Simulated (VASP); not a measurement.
Computed with PBEsol GGA, VASP's PBE PAW potentials (set 64) (plane waves; VASP).

Input for VASP

**INCAR**
```
SYSTEM = Eu(AlZn)2
PREC = Accurate
ENCUT = 480
EDIFF = 1E-7
NELM = 100
ALGO = Normal
LREAL = .FALSE.
LASPH = .TRUE.
ISMEAR = 1
SIGMA = 0.1
GGA = PS
LMAXMIX = 6
LWAVE = .FALSE.
LCHARG = .FALSE.
ISIF = 2
```

File KPOINTS:
```
Automatic mesh
0
Gamma
10 10 10
0 0 0
```

### POSCAR
```
Eu(AlZn)2
1
   -2.0556379944     2.0556379944     5.5792989914
    2.0556379944    -2.0556379944     5.5792989914
    2.0556379944     2.0556379944    -5.5792989914
Eu Al Zn
1 2 2
Direct
  0.0000000000   0.0000000000   0.0000000000
  0.7500000000   0.2500000000   0.5000000000
  0.2500000000   0.7500000000   0.5000000000
  0.6093724234   0.6093724234   0.0000000000
  0.3906275766   0.3906275766   1.0000000000
```

POTCAR, in this order: Eu_2 Al Zn (PBE.64 set). Program: vasp_std.

What VASP printed:

**OUTCAR**
```
 ion  position               nearest neighbor table
   1  0.000  0.000  0.000-   4 3.15   4 3.15   4 3.15   5 3.15   4 3.15   5 3.15   5 3.15   5 3.15
                             2 3.47   3 3.47   2 3.47   3 3.47   2 3.47   2 3.47   3 3.47   3 3.47
   2  0.750  0.250  0.500-   5 2.59   4 2.59   5 2.59   4 2.59   3 2.91   3 2.91   3 2.91   3 2.91
                             1 3.47   1 3.47   1 3.47   1 3.47
   3  0.250  0.750  0.500-   5 2.59   4 2.59   5 2.59   4 2.59   2 2.91   2 2.91   2 2.91   2 2.91
                             1 3.47   1 3.47   1 3.47   1 3.47
   4  0.609  0.609  0.000-   5 2.44   2 2.59   3 2.59   2 2.59   3 2.59   1 3.15   1 3.15   1 3.15
                             1 3.15
   5  0.391  0.391  0.000-   4 2.44   3 2.59   2 2.59   3 2.59   2 2.59   1 3.15   1 3.15   1 3.15
                             1 3.15
  LATTYP: Found a body centered tetragonal cell.
 ALAT       =     4.1112759888
 C/A-ratio  =     2.7141447116
 Subroutine PRICEL returns:
 Original cell was already a primitive cell.
 Subroutine GETGRP returns: Found 16 space group operations
The static configuration has the point symmetry D_4h.
The dynamic configuration has the point symmetry D_4h.
 Subroutine INISYM returns: Found 16 space group operations
 Subroutine IBZKPT returns following result:
 Found    102 irreducible k-points:

 Following reciprocal coordinates:
            Coordinates               Weight
  0.000000  0.000000  0.000000      1.000000
  0.100000  0.000000 -0.000000      8.000000
  0.200000  0.000000 -0.000000      8.000000
  0.300000  0.000000 -0.000000      8.000000
  0.400000  0.000000 -0.000000      8.000000
  0.500000  0.000000 -0.000000      4.000000
  0.100000  0.100000 -0.000000      8.000000
  0.200000  0.100000 -0.000000     16.000000
  0.300000  0.100000 -0.000000     16.000000
  0.400000  0.100000 -0.000000     16.000000
  0.500000  0.100000 -0.000000     16.000000
 -0.400000  0.100000  0.000000     16.000000
 -0.300000  0.100000  0.000000     16.000000
 -0.200000  0.100000  0.000000     16.000000
 -0.100000  0.100000  0.000000      4.000000
  0.200000  0.200000 -0.000000      8.000000
  0.300000  0.200000 -0.000000     16.000000
  0.400000  0.200000 -0.000000     16.000000
  0.500000  0.200000 -0.000000     16.000000
 -0.400000  0.200000  0.000000     16.000000
 -0.300000  0.200000  0.000000     16.000000
 -0.200000  0.200000  0.000000      4.000000
  0.300000  0.300000 -0.000000      8.000000
  0.400000  0.300000 -0.000000     16.000000
  0.500000  0.300000 -0.000000     16.000000
 -0.400000  0.300000  0.000000     16.000000
 -0.300000  0.300000  0.000000      4.000000
  0.400000  0.400000 -0.000000      8.000000
  0.500000  0.400000 -0.000000     16.000000
 -0.400000  0.400000  0.000000      4.000000
  0.500000  0.500000 -0.000000      2.000000
  0.100000  0.100000  0.100000      8.000000
  0.200000  0.100000  0.100000     16.000000
  0.300000  0.100000  0.100000     16.000000
  0.400000  0.100000  0.100000      8.000000
 -0.100000  0.100000  0.100000      4.000000
  0.200000  0.200000  0.100000      8.000000
  0.300000  0.200000  0.100000     16.000000
  0.400000  0.200000  0.100000     16.000000
  0.500000  0.200000  0.100000     16.000000
   k-points           NKPTS =    102   k-points in BZ     NKDIM =    102   number of bands    NBANDS=     23
   number of dos      NEDOS =    301   number of ions     NIONS =      5
   total plane-waves  NPLWV = 110592
   dimension x,y,z NGX =    48 NGY =   48 NGZ =   48
   dimension x,y,z NGXF=    96 NGYF=   96 NGZF=   96
   ions per type =               1   2   2
   PREC   = accura    normal or accurate (medium, high low for compatibility)
   ISTART =      0    job   : 0-new  1-cont  2-samecut
   ICHARG =      2    charge: 1-file 2-atom 10-const
   ISPIN  =      1    spin polarized calculation?
...
```

File OSZICAR:
```
       N       E                     dE             d eps       ncg     rms          rms(c)
DAV:   1     0.203838608415E+03    0.20384E+03   -0.16137E+04  4868   0.171E+03
DAV:   2    -0.518952127243E+01   -0.20903E+03   -0.20674E+03  6592   0.433E+02
DAV:   3    -0.160018787660E+02   -0.10812E+02   -0.10604E+02  6353   0.933E+01
DAV:   4    -0.162637889502E+02   -0.26191E+00   -0.25685E+00  6064   0.131E+01
DAV:   5    -0.162730341839E+02   -0.92452E-02   -0.92438E-02  7104   0.257E+00    0.173E+01
DAV:   6    -0.155763582690E+02    0.69668E+00   -0.66345E+00  6029   0.501E+01    0.990E+00
DAV:   7    -0.155276526654E+02    0.48706E-01   -0.10000E+00  6003   0.170E+01    0.432E+00
DAV:   8    -0.155138010093E+02    0.13852E-01   -0.71998E-02  6391   0.363E+00    0.356E-01
DAV:   9    -0.155136647719E+02    0.13624E-03   -0.12889E-02  7438   0.113E+00    0.226E-01
DAV:  10    -0.155136309466E+02    0.33825E-04   -0.11742E-03  6199   0.262E-01    0.912E-02
DAV:  11    -0.155136306735E+02    0.27313E-06   -0.10231E-04  7967   0.120E-01    0.866E-02
DAV:  12    -0.155136299865E+02    0.68700E-06   -0.97833E-06  6069   0.289E-02    0.337E-02
DAV:  13    -0.155136286512E+02    0.13353E-05   -0.91048E-06  6461   0.224E-02    0.848E-03
DAV:  14    -0.155136286846E+02   -0.33385E-07   -0.74649E-07  5779   0.676E-03
   1 F= -.15513629E+02 E0= -.15514038E+02  d E =0.122922E-02
```

OUTCAR:
```
------------------------ aborting loop because EDIFF is reached ----------------------------------------
  FORCE on cell =-STRESS in cart. coord.  units (eV):
  Direction    XX          YY          ZZ          XY          YZ          ZX
  --------------------------------------------------------------------------------------
  Total        0.0094117      0.0094117      0.2561524      0.0000000      0.0000000      0.0000000
  in kB        0.1598989      0.1598989      4.3518727      0.0000000      0.0000000      0.0000000
  external PRESSURE =       1.5572235 kB  Pullay stress =       0.0000000 kB
  volume of cell :       94.30
      direct lattice vectors                 reciprocal lattice vectors
    -2.055637994  2.055637994  5.579298991     0.000000000  0.243233488  0.089616993
     2.055637994 -2.055637994  5.579298991     0.243233488  0.000000000  0.089616993
     2.055637994  2.055637994 -5.579298991     0.243233488  0.243233488  0.000000000
 POSITION                                       TOTAL-FORCE (eV/Angst)
 -----------------------------------------------------------------------------------
      0.00000      0.00000      0.00000         0.000000      0.000000     -0.000000
     -0.00000      2.05564      2.78965         0.000000      0.000000     -0.000000
      2.05564     -0.00000      2.78965         0.000000      0.000000     -0.000000
      0.00000      0.00000      6.79974         0.000000      0.000000     -0.022967
      0.00000      0.00000      4.35886        -0.000000     -0.000000      0.022967
 -----------------------------------------------------------------------------------
    total drift:                               -0.000000      0.000000      0.000000
  FREE ENERGIE OF THE ION-ELECTRON SYSTEM (eV)
  ---------------------------------------------------
  free  energy   TOTEN  =       -15.5136286846 eV

  energy  without entropy=      -15.5148579034  energy(sigma->0) =      -15.51403842
```
(Selected blocks of OUTCAR.)

### OUTCAR
```
 val. band max:        4.1089577312   @ k =  -0.1000   0.4000   0.1000

 cond. band min:       4.1425560503   @ k =   0.4000   0.0000  -0.0000


 Fermi energy:         4.1342833110

 k-point     1 :       0.0000    0.0000    0.0000
  band No.  band energies     occupation
      1     -13.4506      2.00000
      2     -13.2867      2.00000
      3     -13.2867      2.00000
      4      -5.1588      2.00000
      5      -3.4448      2.00000
      6      -3.2947      2.00000
      7      -3.2947      2.00000
      8      -3.2816      2.00000
      9      -3.2103      2.00000
     10      -3.1411      2.00000
     11      -3.0386      2.00000
     12      -3.0386      2.00000
     13      -3.0240      2.00000
     14      -2.9106      2.00000
     15       0.2750      2.00000
     16       0.3771      2.00000
     17       3.1704      2.00000
     18       3.1704      2.00000
     19       5.0139     -0.00000
     20       5.0572     -0.00000
     21       6.0870     -0.00000
     22       6.6488      0.00000
     23       6.6488      0.00000

 k-point     2 :       0.1000    0.0000   -0.0000
  band No.  band energies     occupation
      1     -13.4478      2.00000
      2     -13.3107      2.00000
      3     -13.2848      2.00000
      4      -5.0545      2.00000
      5      -3.4432      2.00000
      6      -3.3043      2.00000
      7      -3.3018      2.00000
      8      -3.2738      2.00000
      9      -3.2076      2.00000
     10      -3.1365      2.00000
     11      -3.0449      2.00000
     12      -3.0398      2.00000
     13      -3.0167      2.00000
     14      -2.9046      2.00000
     15      -0.0595      2.00000
     16       0.7879      2.00000
     17       2.5822      2.00000
     18       3.2590      2.00000
     19       4.7103     -0.00000
     20       5.4579     -0.00000
     21       6.3768      0.00000
     22       6.4653      0.00000
     23       6.6634      0.00000

 k-point     3 :       0.2000    0.0000   -0.0000
...
```

The 4f electrons are frozen in the core of the lanthanide potential, so 4f levels and their magnetism are missing. The compound comes out as a metal: the "val. band max" and "cond. band min" above are only the mesh's levels nearest the Fermi energy, not the edges of a gap.

The structure comes from a computed database's Al2EuZn2 entry (I4/mmm); how it stands against other phases isn't given here. It was relaxed first.
